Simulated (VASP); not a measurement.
Data:

```yaml
crystal:
  lattice:
    - [0.00000, 2.01639, 2.01639]
    - [2.01639, 0.00000, 2.01639]
    - [2.01639, 2.01639, 0.00000]
  atoms:
    - { symbol: Al, position: [0.00000, 0.00000, 0.00000] }
```

Method: rev-vdW-DF2, VASP's PBE PAW potentials (set 64) (plane waves; VASP). Settings: 520 eV cut-off, 15×15×15 Γ-centred mesh, first-order Methfessel-Paxton smearing of 0.10 eV, potentials Al.

The job: Al (fcc), 1 atom, rev-vdW-DF2, static run, 520 eV, 15×15×15 Γ-centred mesh. Roughly how much core time does it take on a busy server core?

About 30 core-seconds (one run on a shared machine, a rough figure). It had 120 irreducible k-points, 5 bands, up to 459 plane waves and 11 electronic steps.

The compound is Al in the fcc structure. It was relaxed first.
